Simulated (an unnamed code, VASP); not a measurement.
Two plane-wave programs on SnGeH2

Contents of INCAR:

```
  ALGO = Fast
  DIPOL = 0.5 0.5 0.499
  EDIFF = 1E-6
  ENCUT = 520
  GGA = PE
  IDIPOL = 3
  ISIF = 2
  ISMEAR = 0
  IVDW = 12
  LASPH = True
  LCHARG = True
  LDIPOL = True
  LELF = True
  LREAL = False
  LVACPOTAV = True
  LVHAR = True
  LWAVE = False
  NBANDS = 23
  NELM = 100
  PREC = Accurate
  SIGMA = 0.02
```

File KPOINTS:

```
k-points
0
Gamma
  9 9 1
```

Contents of POSCAR:

```
SnGeH2
1.0
    4.3655158702      0.0000000000      0.0000000000
   -2.1827579351      3.7806476442      0.0000000000
    0.0000000000      0.0000000000     32.0000000000
Ge Sn H
1 1 2
Direct
    0.3333333333      0.6666666667      0.5122234139
    0.6666666667      0.3333333333      0.4876396366
    0.3333333333      0.6666666667      0.5607365158
    0.6666666667      0.3333333333      0.4334629338
```

Input for the unnamed code:

```yaml
crystal:
  lattice:
    - [4.3655158702, 0.0, 0.0]
    - [-2.1827579351, 3.7806476442, 0.0]
    - [0.0, 0.0, 32.0]
  atoms:
    - { symbol: Ge, position: [0.3333333333, 0.6666666667, 0.5122234139] }
    - { symbol: Sn, position: [0.6666666667, 0.3333333333, 0.4876396366] }
    - { symbol: H, position: [0.3333333333, 0.6666666667, 0.5607365158] }
    - { symbol: H, position: [0.6666666667, 0.3333333333, 0.4334629338] }
  periodic: [true, true, false]
basis:
  ecutwfc: 420
kpoints:
  mp_grid: { grid: [9, 9, 1] }
  band_path:
    path:
      - [0, 0, 0]
      - [0.5, 0, 0]
      - [0.333333333333, 0.333333333333, 0]
      - [0, 0, 0]
    npoints: 16
hamiltonian:
  xc: pbe
  dispersion: d3bj
scf:
  occupations: { method: gaussian, width: 0.02 }
output:
  forces: true
  stress: true
  eigenvalues: true
  populations: true
  dos: { projected: true, de: 0.02, nscf_kmesh: { grid: [18, 18, 1] } }
  bader: true
```

Alike in both runs: task single point; functional PBE; dispersion D3(BJ); k mesh 9 × 9 × 1; occupations gaussian, width 0.02 eV; no spin polarisation.

|  | VASP | unnamed code |
| --- | --- | --- |
| version | VASP 6.6.1 | unnamed code |
| potentials or method | VASP PAW PBE potentials, release 64 (Ge_d, Sn_d, H) | scalar-relativistic, plane waves, PAW |
| plane-wave cutoff (eV) | 520 | 420 |
| valence electrons in the cell | 30 | 30 |

The unnamed code gave:

| Quantity | Value |
| --- | --- |
| gap on the k mesh at the Fermi level (eV) | 0.71 |
| least direct gap on the mesh (eV) | 0.71 |
| rms of the force components (eV/Å) | 0.001 |
| dispersion energy (meV/atom) | -84.3 |

Q: What did VASP give for the same quantities?

A: gap on the k mesh at the Fermi level (eV): 0.71; least direct gap on the mesh (eV): 0.71; rms of the force components (eV/Å): 0.012; dispersion energy (meV/atom): -84.3.

Atom by atom the forces differ by 0.013 eV/Å (rms over components).

Caveats: spin-orbit coupling is left out, which moves the levels of the heavy elements. As with any semilocal functional, this PBE gap is likely too small.
